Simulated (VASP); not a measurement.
MoS2 (2H layered) is relaxed at rising pressure, each step from the one before. Symmetry mostly holds the structure type, and other phases were not tried. The step at 45 GPa was run with a denser mesh and Methfessel–Paxton smearing of 0.1 eV, unlike the others, which can leave a small step in the series.

Input:

```xyz
6
Lattice="1.5923 -2.7580 0.0000 1.5923 2.7580 0.0000 0.0000 0.0000 12.8416" Properties=species:S:1:pos:R:3 pbc="T T T"
Mo     1.5923     0.9193     3.2104
Mo     1.5923    -0.9193     9.6312
S      1.5923     0.9193    11.1842
S      1.5923    -0.9193     4.7634
S      1.5923    -0.9193     1.6574
S      1.5923     0.9193     8.0782
```

Level of theory: r2SCAN meta-GGA, VASP's PBE PAW potentials (set 64) (plane waves; VASP). Run with 500 eV cut-off, 8×8×2 Γ-centred mesh, Gaussian smearing of 0.050 eV, potentials Mo_sv S.

| P (GPa) | V (Å³/atom) | H − H(0) (eV/atom) | space group | k-mesh |
|---|---|---|---|---|
| 0 | 18.80 | 0.000 | P6_3/mmc | 8×8×2 |
| 10 | ? | ? | P6_3/mmc | 8×8×2 |
| 20 | 15.00 | 2.042 | P6_3/mmc | 8×8×2 |
| 30 | ? | ? | P6_3/mmc | 8×8×2 |
| 45 | 13.29 | 4.237 | P6_3/mmc | 12×12×3 |

Fill in the missing entries.

- 30, V (Å³/atom): 14.20
- 30, H − H(0) (eV/atom): 2.952
- 10, V (Å³/atom): 16.14
- 10, H − H(0) (eV/atom): 1.072

Pressures at which the relaxation failed are left out.

The compound is MoS2 in the 2H layered structure.
